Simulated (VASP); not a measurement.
These are PBEsol GGA with spin-orbit coupling, VASP's PBE PAW potentials (set 64) (plane waves; VASP 6.6.1) values and carry that method's errors.

VASP input:

KPOINTS:
```
Automatic
0
G
 8 8 8
```

**INCAR**
```
SYSTEM = LaCoSi3
PREC = Accurate
ENCUT = 300
EDIFF = 1E-6
NELM = 100
ALGO = Normal
LREAL = .FALSE.
LASPH = .TRUE.
ISMEAR = -1
SIGMA = 0.1
GGA = PS
LMAXMIX = 6
LWAVE = .FALSE.
LCHARG = .FALSE.
ISIF = 2
LSORBIT = .TRUE.
LNONCOLLINEAR = .TRUE.
MAGMOM = 0.0 0.0 0.0 0.0 0.0 0.0 0.0 0.0 0.0 0.0 0.0 0.0 0.0 0.0 0.0
GGA_COMPAT = .FALSE.
LORBIT = 11
```

### POSCAR
```
LaCoSi3
1
   -2.0559990000     2.0559990000     4.7596280000
    2.0559990000    -2.0559990000     4.7596280000
    2.0559990000     2.0559990000    -4.7596280000
La Co Si
1 1 3
Direct
  0.0049600000   0.0049600000   0.0000000000
  0.6619300000   0.6619300000   0.0000000000
  0.4253000000   0.4253000000   0.0000000000
  0.2614100000   0.7614100000   0.5000000000
  0.7614100000   0.2614100000   0.5000000000
```

POTCAR, in this order: La Co Si (PBE.64 set). Program: vasp_ncl.

Output

File OSZICAR:
```
       N       E                     dE             d eps       ncg     rms          rms(c)
DAV:   1     0.221145670491E+03    0.22115E+03   -0.80958E+03  8008   0.132E+03
DAV:   2     0.183103890791E+02   -0.20284E+03   -0.19370E+03  9704   0.324E+02
DAV:   3    -0.301611018422E+02   -0.48471E+02   -0.46696E+02 12336   0.151E+02
DAV:   4    -0.366649612876E+02   -0.65039E+01   -0.59593E+01 15048   0.618E+01
DAV:   5    -0.372984515817E+02   -0.63349E+00   -0.60726E+00 14712   0.201E+01    0.200E+01
DAV:   6    -0.523176485087E+02   -0.15019E+02   -0.20928E+02 11776   0.193E+02    0.593E+01
DAV:   7    -0.372378093919E+02    0.15080E+02   -0.79132E+01 11728   0.132E+02    0.149E+01
DAV:   8    -0.342566528162E+02    0.29812E+01   -0.16378E+01 13872   0.540E+01    0.506E+00
DAV:   9    -0.346606907080E+02   -0.40404E+00   -0.66435E+00 13880   0.205E+01    0.449E+00
DAV:  10    -0.344809154975E+02    0.17978E+00   -0.14235E+00 15080   0.173E+01    0.191E+00
DAV:  11    -0.344872130564E+02   -0.62976E-02   -0.10105E-01 13600   0.303E+00    0.140E+00
DAV:  12    -0.344881699667E+02   -0.95691E-03   -0.84045E-03 15168   0.930E-01    0.105E+00
DAV:  13    -0.344849751830E+02    0.31948E-02   -0.79809E-03 13680   0.124E+00    0.443E-01
DAV:  14    -0.344849419609E+02    0.33222E-04   -0.24060E-03 15312   0.443E-01    0.315E-01
DAV:  15    -0.344849497141E+02   -0.77532E-05   -0.41445E-04 13960   0.264E-01    0.280E-01
DAV:  16    -0.344849127934E+02    0.36921E-04   -0.11996E-04 13928   0.143E-01    0.128E-01
DAV:  17    -0.344849105451E+02    0.22484E-05   -0.22317E-05 13480   0.457E-02    0.820E-02
DAV:  18    -0.344849096339E+02    0.91122E-06   -0.22989E-06  8968   0.173E-02
   1 F= -.34484910E+02 E0= -.34453052E+02  d E =-.637145E-01  mag=     0.0000    -0.0000     0.0000
```

File OUTCAR:
```
------------------------ aborting loop because EDIFF is reached ----------------------------------------
  FORCE on cell =-STRESS in cart. coord.  units (eV):
  Direction    XX          YY          ZZ          XY          YZ          ZX
  --------------------------------------------------------------------------------------
  Total        1.1113718      1.1113718      1.0366342      0.0000000      0.0000000      0.0000000
  in kB       22.1254022     22.1254022     20.6375099      0.0000000      0.0000000      0.0000000
  external PRESSURE =      21.6294381 kB  Pullay stress =       0.0000000 kB
  volume of cell :       80.48
      direct lattice vectors                 reciprocal lattice vectors
    -2.055999000  2.055999000  4.759628000     0.000000000  0.243190780  0.105050227
     2.055999000 -2.055999000  4.759628000     0.243190780  0.000000000  0.105050227
     2.055999000  2.055999000 -4.759628000     0.243190780  0.243190780  0.000000000
 POSITION                                       TOTAL-FORCE (eV/Angst)
 -----------------------------------------------------------------------------------
      0.00000      0.00000      0.04722        -0.000000     -0.000000      0.086580
      0.00000      0.00000      6.30108         0.000000      0.000000     -0.100293
      0.00000      0.00000      4.04854         0.000000      0.000000      0.056350
      2.05600      0.00000      2.48843         0.000000      0.000000     -0.021318
      0.00000      2.05600      2.48843         0.000000      0.000000     -0.021318
 -----------------------------------------------------------------------------------
    total drift:                                0.000002      0.000002      0.000502
  FREE ENERGIE OF THE ION-ELECTRON SYSTEM (eV)
  ---------------------------------------------------
  free  energy   TOTEN  =       -34.4849096339 eV

  energy  without entropy=      -34.4211951746  energy(sigma->0) =      -34.45305240

 total charge

# of ion       s       p       d       f       tot
--------------------------------------------------
    1        2.037   5.627   0.870   0.189   8.724
    2        0.494   0.637   7.510   0.000   8.641
    3        0.791   0.889   0.000   0.000   1.680
    4        0.780   0.850   0.000   0.000   1.631
    5        0.780   0.850   0.000   0.000   1.631
--------------------------------------------------
tot          4.883   8.855   8.380   0.189  22.307

 magnetization (x)

# of ion       s       p       d       f       tot
--------------------------------------------------
    1        0.000   0.000   0.000   0.000   0.000
    2       -0.000   0.000   0.000   0.000   0.000
    3        0.000   0.000   0.000   0.000   0.000
    4        0.000   0.000   0.000   0.000   0.000
    5        0.000   0.000   0.000   0.000   0.000
--------------------------------------------------
tot          0.000   0.000   0.000   0.000   0.000

 magnetization (y)

# of ion       s       p       d       f       tot
--------------------------------------------------
    1        0.000   0.000   0.000   0.000   0.000
    2        0.000   0.000   0.000   0.000   0.000
    3        0.000   0.000   0.000   0.000   0.000
    4        0.000   0.000   0.000   0.000   0.000
    5        0.000   0.000   0.000   0.000   0.000
--------------------------------------------------
tot          0.000   0.000   0.000   0.000   0.000

 magnetization (z)

# of ion       s       p       d       f       tot
--------------------------------------------------
    1        0.000   0.000   0.000   0.000   0.000
    2        0.000   0.000   0.000   0.000   0.000
    3       -0.000   0.000   0.000   0.000  -0.000
    4        0.000   0.000   0.000   0.000   0.000
    5        0.000  -0.000   0.000   0.000  -0.000
--------------------------------------------------
tot         -0.000   0.000   0.000   0.000  -0.000

 Ion:    1  E_soc:     -0.5934783

 Ion:    2  E_soc:     -0.0141682

 Ion:    3  E_soc:     -0.0005361

 Ion:    4  E_soc:     -0.0004645

 Ion:    5  E_soc:     -0.0004645
```
(Selected blocks of OUTCAR.)

At this cut-off the stress carries a Pulay error, which pulls relaxed volumes low.

The structure comes from a computed database's LaCoSi3 entry (I4mm); how it stands against other phases isn't given here. The cell was rescaled from that entry and not relaxed at this level, so the pressure belongs to this chosen volume. All moments started at zero, so the run doesn't test whether a magnetic state lies lower. The run is one of a series of settings (GGA_COMPAT = .FALSE., LNONCOLLINEAR = .TRUE., LSORBIT = .TRUE., MAGMOM = 0.0 0.0 0.0 0.0 0.0 0.0 0.0 0.0 0.0 0.0 0.0 0.0 0.0 0.0 0.0, program vasp_ncl against the base run), some of them coarse on purpose.
